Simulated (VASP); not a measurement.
These are LDA (Ceperley-Alder, Perdew-Zunger), VASP's LDA PAW potentials (set 64) (plane waves; VASP 6.6.1) values and carry that method's errors.

The input files of a VASP run:

File KPOINTS:
```
Automatic mesh
0
Gamma
6 6 6
0 0 0
```

INCAR:
```
SYSTEM  =  Cs(CoAs)2
PREC  =  Accurate; ENCUT  =  300; LREAL  =  F
LASPH  =  T
EDIFF  =  1E-6; NELM  =  100; ALGO  =  Normal
LMAXMIX  =  4
ISMEAR  =  0; SIGMA  =  0.136
ISIF  =  2
LWAVE  =  F; LCHARG  =  F
```

File POSCAR:
```
Cs(CoAs)2
1
   -1.9005470000     1.9005470000     7.5396030000
    1.9005470000    -1.9005470000     7.5396030000
    1.9005470000     1.9005470000    -7.5396030000
Cs Co As
1 2 2
Direct
  0.0000000000   0.0000000000   0.0000000000
  0.7500000000   0.2500000000   0.5000000000
  0.2500000000   0.7500000000   0.5000000000
  0.3360100000   0.3360100000   0.0000000000
  0.6639900000   0.6639900000   0.0000000000
```

POTCAR, in this order: Cs_sv Co As (LDA.64 set). Program: vasp_std.

At this cut-off the stress carries a Pulay error, which pulls relaxed volumes low. Unless said otherwise, spin-orbit coupling is left out, though it shifts the bands of the heavy elements here.

Q: Estimate the energy per atom (σ→0), pressure, largest force, band gap (on the k-mesh).

A: 
```json
{
 "energy per atom (σ→0)": "-6085 meV/atom",
 "band gap (on the k-mesh)": "none (metal, semimetal or under 0.01 eV)",
 "pressure": "-5.32 GPa",
 "largest_force": "0.469 eV/Å"
}
```

OSZICAR:
```
...
DAV:   9    -0.304358689951E+02    0.11034E+00   -0.43430E-01  1954   0.785E+00    0.491E-01
DAV:  10    -0.304345058417E+02    0.13632E-02   -0.57035E-02  1614   0.130E+00    0.223E-01
DAV:  11    -0.304342852427E+02    0.22060E-03   -0.33822E-03  1606   0.525E-01    0.147E-01
DAV:  12    -0.304340558726E+02    0.22937E-03   -0.72608E-04  1722   0.168E-01    0.323E-02
DAV:  13    -0.304340541846E+02    0.16880E-05   -0.58243E-05  1698   0.558E-02    0.247E-02
DAV:  14    -0.304340521793E+02    0.20053E-05   -0.50849E-06  1394   0.169E-02    0.110E-02
DAV:  15    -0.304340512584E+02    0.92085E-06   -0.58778E-06  1582   0.176E-02
   1 F= -.30434051E+02 E0= -.30426152E+02  d E =-.157992E-01
```

The structure comes from a computed database's Co2CsAs2 entry (I4/mmm); how it stands against other phases isn't given here. The cell was not relaxed at this level. The k-mesh is coarse (spacing up to 0.39 per Å, 2π included), so the numbers may not be converged in it. The run is one of a series of settings (GGA removed, POTCAR Cs_sv Co As (LDA.64 set) against the base run), some of them coarse on purpose. The run is not spin-polarised, so no magnetic state was tried. The electron count is odd and the run is not spin-polarised, which forces a metal. VASP warned that the highest band is occupied, so more bands are needed.
